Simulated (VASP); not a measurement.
# Os12F (a cell with a defect) in VASP: further runs, part 2 of 2

VASP 6.6.1. The steps go on from the part before.

## 4. Single point, PBEsol

INCAR reads:

```
PREC = Accurate
ENCUT = 520
EDIFF = 1E-6
ISMEAR = -1
SIGMA = 0.15
LREAL = F
LASPH = T
NELM = 60
ALGO = Normal
ISIF = 2
LWAVE = F
LCHARG = T
GGA = PS
LELF = T
LVHAR = T
NBANDS = 64
```

KPOINTS reads:

```
regular mesh
0
Gamma
  2 2 3
```

POSCAR reads:

```
Os12F
1.0
    5.4800000000      0.0000000000      0.0000000000
   -4.1100000000      7.1187290000      0.0000000000
    0.0000000000      0.0000000000      4.3264600000
Os F
12 1
Direct
    0.0002809393      0.0205935638     -0.0352944440
    0.1826864402      0.2221463972      0.4801384966
   -0.0190301807      0.3172055012     -0.0099157279
    0.1669605835      0.5368233571      0.4983288878
    0.0246387940      0.6657227716     -0.0242461504
    0.2085838226      0.9121993547      0.5071813908
    0.4908359741      0.0127691334      0.0029123117
    0.6775160756      0.2288048892      0.4788672494
    0.5029570100      0.3366190791     -0.0052236702
    0.6410621921      0.5203456965      0.5201481119
    0.5112732543      0.6616490107     -0.0348090587
    0.6272794762      0.9103872335      0.5093078406
    0.8336512242      0.7718512673      0.3655413433
```

Potentials or basis: VASP PAW PBE potentials, release 64 (Os, F).

Run with:

```bash
> cat potpaw_PBE.64/Os/POTCAR potpaw_PBE.64/F/POTCAR > POTCAR
> mpirun -np 1 vasp_std > vasp.out
```

OUTCAR:

```text
PREC = Accurate
   ENCUT = 520
   EDIFF = 1E-6
   ISMEAR = -1
   LREAL = F
   LASPH = T
   NELM = 60
   ISIF = 2
   GGA = PS

 ion  position               nearest neighbor table
   1  0.000  0.021  0.965-  13 2.48   3 2.50   2 2.55  12 2.65   6 2.65   2 2.66   9 2.68   7 2.73
                             7 2.77  11 2.82   6 2.94  12 2.95   5 2.99
   2  0.183  0.222  0.480-  10 2.49   1 2.55   9 2.59   6 2.62   4 2.63   1 2.66   3 2.68   8 2.68
                             9 2.70   3 2.75   8 2.80  12 2.84
   3  0.981  0.317  0.990-   1 2.50   8 2.56   7 2.60   8 2.64   4 2.64   2 2.68   4 2.70   9 2.70
[... 760 lines left out ...]
  energy-cutoff  :      520.00
  volume of cell :      168.78
      direct lattice vectors                 reciprocal lattice vectors
     5.480000000  0.000000000  0.000000000     0.182481752  0.105355886  0.000000000
    -4.110000000  7.118729000  0.000000000     0.000000000  0.140474514  0.000000000
     0.000000000  0.000000000  4.326460000     0.000000000  0.000000000  0.231135848

 POSITION                                       TOTAL-FORCE (eV/Angst)
 -----------------------------------------------------------------------------------
     -0.08310      0.14660      4.17376         0.724892     -2.362499     -0.173768
      0.08810      1.58140      2.07730        -1.901127     -0.240516     -0.040624
      4.07200      2.25810      4.28356         0.997380      2.896546      0.451549
     -1.29140      3.82150      2.15600        -0.427902      2.309061     -0.376812
     -2.60110      4.73910      4.22156        -0.111644     -0.803730     -1.111925
     -2.60610      6.49370      2.19430         0.384031      1.138759      1.437495
      2.63730      0.09090      0.01260         0.551376     -0.703082     -0.600926
      2.77240      1.62880      2.07180        -0.809544     -0.316145      0.016474
      1.37270      2.39630      4.30386         0.248451     -0.812751      0.960576
      1.37440      3.70420      2.25040         1.110520     -1.101687     -0.442065
      0.08240      4.71010      4.17586        -2.160469      0.824677     -0.120737
     -0.30420      6.48080      2.20350         3.681750     -1.466524      0.221124
      1.39610      5.49460      1.58150        -2.287713      0.637889     -0.220363
 -----------------------------------------------------------------------------------
    total drift:                                0.000154     -0.000383      0.000014

  FREE ENERGIE OF THE ION-ELECTRON SYSTEM (eV)
  ---------------------------------------------------
  free  energy   TOTEN  =      -142.1877508948 eV

  energy  without entropy=     -141.4851528427  energy(sigma->0) =     -141.83645187
```

stdout:

```text
POSCAR found type information on POSCAR OsF
 POSCAR found :  2 types and      13 ions
 scaLAPACK will be used
 -----------------------------------------------------------------------------
|                                                                             |
|                                                                             |
|     You enforced a specific xc type in the INCAR file but a different       |
|     I HOPE YOU KNOW WHAT YOU ARE DOING!                                     |
|                                                                             |
 -----------------------------------------------------------------------------

 LDA part: xc-table for (Slater+PW92), standard interpolation
 POSCAR, INCAR and KPOINTS ok, starting setup
 FFT: planning ... GRIDC
 FFT: planning ... GRID_SOFT
 FFT: planning ... GRID
 WAVECAR not read
 entering main loop
```

It took 2.8 min on 1 thread of Intel Xeon Platinum 8259CL at 2.50GHz (Skylake/Cascade Lake), shared host; peak memory 0.3 GiB.

Results:

| Property | Result |
| --- | --- |
| Free energy | -142.1878 eV |
| Pressure | 31.9 GPa |
| Largest force | 3.969 eV/Å |
| Band gap on the k mesh | zero (an odd number of electrons rules out a gap without spin polarisation) |

Forces in eV/Å, atoms in the order of the input:
```
Os   0.725 -2.362 -0.174
Os  -1.901 -0.241 -0.041
Os   0.997  2.897  0.452
Os  -0.428  2.309 -0.377
Os  -0.112 -0.804 -1.112
Os   0.384  1.139  1.437
Os   0.551 -0.703 -0.601
Os  -0.810 -0.316  0.016
Os   0.248 -0.813  0.961
Os   1.111 -1.102 -0.442
Os  -2.160  0.825 -0.121
Os   3.682 -1.467  0.221
F   -2.288  0.638 -0.220
```

Caveat: the k points lie up to 0.58 Å⁻¹ apart, too coarse for converged energies and pressures of a metal; the PAW data sets were made with another functional, which shifts forces and pressure a little; spin-orbit coupling is left out, which moves the levels of the heavy elements; an odd number of electrons without spin polarisation forces a metal; a magnetic or distorted state may lie lower.

## 5. Single point, PBEsol

INCAR reads:

```
SYSTEM = Os12F
ALGO     = Normal         ! electronic algorithm
EDIFF    = 1E-6           ! SCF threshold, eV
ENCUT    = 520            ! plane-wave cutoff, eV
GGA      = PS             ! functional
ISIF     = 2              ! what is computed and relaxed
ISMEAR   = -1             ! smearing method
LASPH    = .TRUE.         ! aspherical terms in the spheres
LCHARG   = .FALSE.        ! write CHGCAR
LREAL    = .FALSE.        ! projectors in reciprocal space
LWAVE    = .FALSE.        ! write WAVECAR
NBANDS   = 64             ! bands
NELM     = 80             ! most SCF steps
PREC     = Accurate       ! precision mode
SIGMA    = 0.15           ! smearing width, eV
```

KPOINTS reads:

```
k-points
0
G
  2 2 3
  0 0 0
```

POSCAR reads:

```
Os12F
1.0
    5.4800000000      0.0000000000      0.0000000000
   -4.1100000000      7.1187290000      0.0000000000
    0.0000000000      0.0000000000      4.3264600000
Os F
12 1
Direct
    0.0020837773      0.0024863989      0.0067029396
    0.1681122250      0.2141253024      0.4893377033
   -0.0084927282      0.3308174816      0.0088293894
    0.1385772299      0.5436504185      0.4530956024
   -0.0135613105      0.6587552357     -0.0636548125
    0.2425474876      0.9228613703      0.5192466820
    0.5224665727      0.0156488609     -0.0051312158
    0.7002269249      0.2419813986      0.5079210255
    0.4975806170      0.3236111390      0.0011094521
    0.5987633926      0.5085458373      0.5060950523
    0.5075290704      0.6683355975     -0.0446554458
    0.6597757085      0.9149807501      0.5062106202
    0.8276136841      0.7664289510      0.3877997254
```

Run with:

```bash
> cat potpaw_PBE.64/Os/POTCAR potpaw_PBE.64/F/POTCAR > POTCAR
> mpirun -np 1 vasp_std > vasp.out
```

Run time: 2.7 min. Hardware: 1 thread of Intel Xeon Platinum 8259CL at 2.50GHz (Skylake/Cascade Lake), shared host; peak memory 0.3 GiB.

It converged, with:

* Free energy: -141.9418 eV
* Pressure: 32.7 GPa
* Largest force: 4.976 eV/Å
* Band gap on the k mesh: zero (an odd number of electrons rules out a gap without spin polarisation)

Forces in eV/Å, atoms in the order of the input:
```
Os   0.370  0.542 -2.219
Os  -1.456 -0.700  0.664
Os   1.738  0.245 -1.673
Os   1.268  4.457  1.815
Os   1.133  0.245  0.583
Os  -2.856 -2.042 -0.620
Os   0.152 -0.896  1.007
Os  -0.576 -2.902 -0.464
Os  -0.983  0.628 -0.250
Os   1.677  0.111  0.589
Os  -2.666 -0.602  0.165
Os   0.225  0.148  0.478
F    1.974  0.766 -0.073
```

Stress tensor (GPa, compression positive):
```
29.69  3.41 -0.88
 3.41 40.72  3.55
-0.88  3.55 27.60
```

Levels at points of the mesh, in eV from the Fermi level:
| k point | band 49 | band 50 | band 51 | band 52 | band 53 | band 54 | band 55 | band 56 |
| --- | --- | --- | --- | --- | --- | --- | --- | --- |
| (0.00, 0.00, 0.00) | -0.61 | -0.20 | 0.10 | 0.36 | 0.60 | 0.76 | 1.01 | 1.14 |
| (0.50, 0.00, 0.00) | -0.90 | -0.69 | -0.55 | -0.38 | -0.08 | 0.19 | 0.30 | 0.42 |
| (0.00, 0.50, 0.00) | -1.08 | -0.75 | -0.46 | -0.21 | 0.29 | 0.92 | 1.32 | 1.37 |
| (0.50, 0.50, 0.00) | -0.97 | -0.67 | -0.54 | -0.16 | -0.02 | 0.07 | 0.23 | 0.98 |

Caveat: the k points lie up to 0.58 Å⁻¹ apart, too coarse for converged energies and pressures of a metal; the PAW data sets were made with another functional, which shifts forces and pressure a little; spin-orbit coupling is left out, which moves the levels of the heavy elements; an odd number of electrons without spin polarisation forces a metal; a magnetic or distorted state may lie lower.

## 6. The runs side by side

| cell | gap on the mesh (eV) | pressure (GPa) | largest force (eV/Å) |
| --- | --- | --- | --- |
| as given, atomic positions A | none | 28.1 | 0.36 |
| as given, atomic positions B | none | 31.4 | 3.18 |
| as given, atomic positions C | none | 31.9 | 3.97 |
| as given, atomic positions D | none | 32.7 | 4.98 |

Alike in all rows: task single point; level PBEsol; potentials or basis VASP PAW PBE potentials, release 64 (Os, F); no spin polarisation; k mesh 2 × 2 × 3; cutoff (eV) 520; smearing fermi-dirac 0.15 eV.

Caveats: all runs use coarse meshes; the PAW data sets were made with another functional, which shifts forces and pressure a little; spin-orbit coupling is left out, which moves the levels of the heavy elements; an odd number of electrons without spin polarisation forces a metal; a magnetic or distorted state may lie lower.

Absolute energies hang on the potentials; compare differences alone.
